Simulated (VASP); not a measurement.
OSZICAR of a VASP run for the elastic constants of Eu (bcc), whose steps are small finite strains and displacements:

### OSZICAR
```
...
DAV:   5    -0.216539663891E+01    0.13121E-03   -0.27659E-04  2560   0.122E-01    0.197E-02
DAV:   6    -0.216539276637E+01    0.38725E-05   -0.51342E-06  3472   0.225E-02    0.112E-02
DAV:   7    -0.216538905486E+01    0.37115E-05   -0.19376E-06  3288   0.118E-02    0.749E-04
DAV:   8    -0.216538881225E+01    0.24261E-06   -0.11987E-08  1376   0.116E-03    0.742E-04
DAV:   9    -0.216538855591E+01    0.25635E-06   -0.88472E-09  1168   0.972E-04    0.106E-04
DAV:  10    -0.216538852740E+01    0.28506E-07   -0.23560E-09  1112   0.553E-04
   4 F= -.21653885E+01 E0= -.21655762E+01  d E =0.562904E-03
       N       E                     dE             d eps       ncg     rms          rms(c)
DAV:   1    -0.220108111583E+01   -0.35693E-01   -0.97474E-01  2992   0.954E+00    0.834E-01
DAV:   2    -0.217706957320E+01    0.24012E-01   -0.25482E-02  3368   0.158E+00    0.470E-01
DAV:   3    -0.216536127215E+01    0.11708E-01   -0.33051E-02  3232   0.179E+00    0.187E-01
DAV:   4    -0.216532183667E+01    0.39435E-04   -0.39222E-04  2816   0.182E-01    0.144E-01
DAV:   5    -0.216529786242E+01    0.23974E-04   -0.28358E-04  2664   0.123E-01    0.235E-02
DAV:   6    -0.216529449640E+01    0.33660E-05   -0.42024E-06  3160   0.203E-02    0.122E-02
DAV:   7    -0.216529275029E+01    0.17461E-05   -0.30405E-06  3264   0.157E-02    0.744E-04
DAV:   8    -0.216529270150E+01    0.48788E-07   -0.14106E-08  1288   0.127E-03
   5 F= -.21652927E+01 E0= -.21655609E+01  d E =0.804447E-03
       N       E                     dE             d eps       ncg     rms          rms(c)
DAV:   1    -0.219180483250E+01   -0.26512E-01   -0.83686E-01  2920   0.894E+00    0.690E-01
DAV:   2    -0.217404681606E+01    0.17758E-01   -0.23114E-02  3328   0.153E+00    0.393E-01
DAV:   3    -0.216548650555E+01    0.85603E-02   -0.30656E-02  3168   0.172E+00    0.202E-01
DAV:   4    -0.216538498593E+01    0.10152E-03   -0.26791E-04  3072   0.161E-01    0.156E-01
DAV:   5    -0.216538328630E+01    0.16996E-05   -0.34915E-04  2648   0.136E-01    0.169E-02
DAV:   6    -0.216538479252E+01   -0.15062E-05   -0.48449E-06  3344   0.248E-02    0.106E-02
DAV:   7    -0.216538790245E+01   -0.31099E-05   -0.20597E-06  3272   0.122E-02    0.573E-04
DAV:   8    -0.216538823610E+01   -0.33365E-06   -0.11227E-08  1312   0.117E-03    0.633E-04
DAV:   9    -0.216538849681E+01   -0.26070E-06   -0.62533E-09  1296   0.841E-04    0.110E-04
DAV:  10    -0.216538851516E+01   -0.18347E-07   -0.16967E-09  1080   0.490E-04
   6 F= -.21653885E+01 E0= -.21655762E+01  d E =0.562905E-03
       N       E                     dE             d eps       ncg     rms          rms(c)
DAV:   1    -0.220111811271E+01   -0.35730E-01   -0.95912E-01  2992   0.952E+00    0.835E-01
DAV:   2    -0.217706170601E+01    0.24056E-01   -0.25247E-02  3344   0.156E+00    0.470E-01
DAV:   3    -0.216535877732E+01    0.11703E-01   -0.32998E-02  3224   0.179E+00    0.187E-01
DAV:   4    -0.216532090183E+01    0.37875E-04   -0.39634E-04  2792   0.183E-01    0.144E-01
DAV:   5    -0.216529789339E+01    0.23008E-04   -0.28043E-04  2672   0.123E-01    0.235E-02
DAV:   6    -0.216529438588E+01    0.35075E-05   -0.43622E-06  3192   0.203E-02    0.118E-02
DAV:   7    -0.216529274732E+01    0.16386E-05   -0.28292E-06  3272   0.152E-02    0.741E-04
DAV:   8    -0.216529270139E+01    0.45931E-07   -0.12896E-08  1232   0.124E-03
   7 F= -.21652927E+01 E0= -.21655609E+01  d E =0.804447E-03
       N       E                     dE             d eps       ncg     rms          rms(c)
DAV:   1    -0.217727206629E+01   -0.11979E-01   -0.43152E-01  8888   0.594E+00    0.475E-01
DAV:   2    -0.216941009986E+01    0.78620E-02   -0.95800E-03 10424   0.948E-01    0.272E-01
DAV:   3    -0.216540785419E+01    0.40022E-02   -0.10966E-02  9880   0.100E+00    0.995E-02
DAV:   4    -0.216539539871E+01    0.12455E-04   -0.18658E-04  7816   0.123E-01    0.737E-02
DAV:   5    -0.216538403251E+01    0.11366E-04   -0.75922E-05  8624   0.651E-02    0.167E-02
DAV:   6    -0.216538332100E+01    0.71151E-06   -0.17406E-06  9032   0.118E-02    0.672E-03
DAV:   7    -0.216538336863E+01   -0.47630E-07   -0.11270E-06  9456   0.961E-03    0.410E-04
DAV:   8    -0.216538337135E+01   -0.27226E-08   -0.50221E-09  3584   0.831E-04
   8 F= -.21653834E+01 E0= -.21656210E+01  d E =0.712912E-03
       N       E                     dE             d eps       ncg     rms          rms(c)
DAV:   1    -0.217680208768E+01   -0.11419E-01   -0.29320E-01  9136   0.392E+00    0.462E-01
DAV:   2    -0.216913570952E+01    0.76664E-02   -0.72197E-03 10056   0.679E-01    0.266E-01
DAV:   3    -0.216536580857E+01    0.37699E-02   -0.78952E-03 11080   0.665E-01    0.754E-02
DAV:   4    -0.216538403964E+01   -0.18231E-04   -0.17538E-04  6088   0.114E-01    0.143E-02
DAV:   5    -0.216538333907E+01    0.70057E-06   -0.43428E-06 10928   0.226E-02    0.193E-03
DAV:   6    -0.216538337469E+01   -0.35624E-07   -0.81729E-08  4688   0.249E-03
   9 F= -.21653834E+01 E0= -.21656210E+01  d E =0.712931E-03
       N       E                     dE             d eps       ncg     rms          rms(c)
DAV:   1    -0.216710034748E+01   -0.17170E-02   -0.26717E-01  9304   0.374E+00    0.298E-01
DAV:   2    -0.216521190617E+01    0.18884E-02   -0.37804E-03  9904   0.537E-01    0.182E-01
DAV:   3    -0.216511080087E+01    0.10111E-03   -0.32946E-03 11320   0.503E-01    0.433E-02
DAV:   4    -0.216525656391E+01   -0.14576E-03   -0.11075E-04  6208   0.878E-02    0.144E-02
DAV:   5    -0.216538040746E+01   -0.12384E-03   -0.97633E-06 11456   0.259E-02    0.297E-03
DAV:   6    -0.216538265659E+01   -0.22491E-05   -0.22555E-07  5520   0.422E-03    0.854E-04
DAV:   7    -0.216538337241E+01   -0.71582E-06   -0.19402E-08  3552   0.153E-03    0.142E-04
DAV:   8    -0.216538329766E+01    0.74748E-07   -0.25474E-09  3216   0.789E-04
  10 F= -.21653833E+01 E0= -.21656209E+01  d E =0.712919E-03
       N       E                     dE             d eps       ncg     rms          rms(c)
DAV:   1    -0.217679746950E+01   -0.11414E-01   -0.31223E-01  9208   0.404E+00    0.463E-01
DAV:   2    -0.216913195093E+01    0.76655E-02   -0.73045E-03 10112   0.690E-01    0.266E-01
DAV:   3    -0.216536610210E+01    0.37658E-02   -0.79064E-03 11192   0.666E-01    0.756E-02
DAV:   4    -0.216538404353E+01   -0.17941E-04   -0.17144E-04  6024   0.112E-01    0.139E-02
DAV:   5    -0.216538334426E+01    0.69927E-06   -0.40276E-06 10936   0.218E-02    0.199E-03
DAV:   6    -0.216538337430E+01   -0.30040E-07   -0.97946E-08  4816   0.272E-03
  11 F= -.21653834E+01 E0= -.21656210E+01  d E =0.712930E-03
       N       E                     dE             d eps       ncg     rms          rms(c)
DAV:   1    -0.217541403956E+01   -0.10031E-01   -0.24095E-01  9512   0.350E+00    0.314E-01
DAV:   2    -0.217029188575E+01    0.51222E-02   -0.44424E-03  9936   0.517E-01    0.184E-01
DAV:   3    -0.216597456551E+01    0.43173E-02   -0.47409E-03 11328   0.471E-01    0.531E-02
DAV:   4    -0.216553427273E+01    0.44029E-03   -0.15199E-04  8832   0.108E-01    0.971E-03
DAV:   5    -0.216538959470E+01    0.14468E-03   -0.10385E-05 11456   0.274E-02    0.447E-03
DAV:   6    -0.216538258681E+01    0.70079E-05   -0.20257E-07  5256   0.420E-03    0.470E-04
DAV:   7    -0.216538334841E+01   -0.76160E-06   -0.13781E-08  3816   0.124E-03    0.154E-04
DAV:   8    -0.216538339578E+01   -0.47375E-07   -0.21626E-09  3288   0.624E-04
  12 F= -.21653834E+01 E0= -.21656210E+01  d E =0.712920E-03
       N       E                     dE             d eps       ncg     rms          rms(c)
DAV:   1    -0.217678443624E+01   -0.11401E-01   -0.31852E-01  9232   0.405E+00    0.463E-01
DAV:   2    -0.216913558388E+01    0.76489E-02   -0.73915E-03 10520   0.689E-01    0.266E-01
DAV:   3    -0.216536646753E+01    0.37691E-02   -0.78656E-03 11176   0.663E-01    0.756E-02
DAV:   4    -0.216538387914E+01   -0.17412E-04   -0.16823E-04  6008   0.111E-01    0.162E-02
DAV:   5    -0.216538333942E+01    0.53972E-06   -0.38122E-06 11080   0.215E-02    0.196E-03
DAV:   6    -0.216538337537E+01   -0.35952E-07   -0.10686E-07  4952   0.282E-03
  13 F= -.21653834E+01 E0= -.21656210E+01  d E =0.712937E-03
       N       E                     dE             d eps       ncg     rms          rms(c)
DAV:   1    -0.217197513400E+01   -0.65918E-02   -0.45513E-01  1160   0.697E+00    0.209E-01
DAV:   2    -0.217023401858E+01    0.17411E-02   -0.15868E-02  1152   0.109E+00    0.126E-01
DAV:   3    -0.216610597722E+01    0.41280E-02   -0.26702E-03  1776   0.464E-01    0.460E-02
DAV:   4    -0.216597336754E+01    0.13261E-03   -0.67360E-05   912   0.770E-02    0.462E-03
DAV:   5    -0.216595667656E+01    0.16691E-04   -0.95054E-07  1792   0.997E-03    0.810E-04
DAV:   6    -0.216595391842E+01    0.27581E-05   -0.68775E-09   648   0.879E-04    0.549E-04
DAV:   7    -0.216595369824E+01    0.22018E-06   -0.69082E-10   496   0.481E-04    0.678E-05
DAV:   8    -0.216595367795E+01    0.20285E-07   -0.19340E-10   464   0.247E-04
  14 F= -.21659537E+01 E0= -.21662083E+01  d E =0.763982E-03
       N       E                     dE             d eps       ncg     rms          rms(c)
DAV:   1    -0.216061669682E+01    0.53370E-02   -0.12900E+00  1120   0.127E+01    0.294E-02
DAV:   2    -0.216587036727E+01   -0.52537E-02   -0.52419E-02  1072   0.217E+00    0.163E-02
DAV:   3    -0.216595341132E+01   -0.83044E-04   -0.92443E-04  1296   0.367E-01    0.809E-03
DAV:   4    -0.216595359035E+01   -0.17903E-06   -0.27158E-05  1360   0.936E-02    0.851E-04
DAV:   5    -0.216595363255E+01   -0.42200E-07   -0.33853E-07  1008   0.550E-03
  15 F= -.21659536E+01 E0= -.21662083E+01  d E =0.763963E-03
```

Question: Which electronic solver shows in the log?

Answer: It is blocked Davidson (ALGO = Normal, or the opening steps of other solvers). The INCAR had ALGO = Normal.

Question: Can the final energy be trusted as converged?

Answer: The run converged. It stopped with EDIFF = 1E-7, NELM = 100 (PBEsol GGA, plane waves, VASP's PBE PAW potentials (set 64)). The 4f electrons are frozen in the core of the lanthanide potential, so the 4f levels and their magnetism are missing.

The crystal is Eu metal in the bcc structure. It was relaxed first, which changed the volume by -17 %.
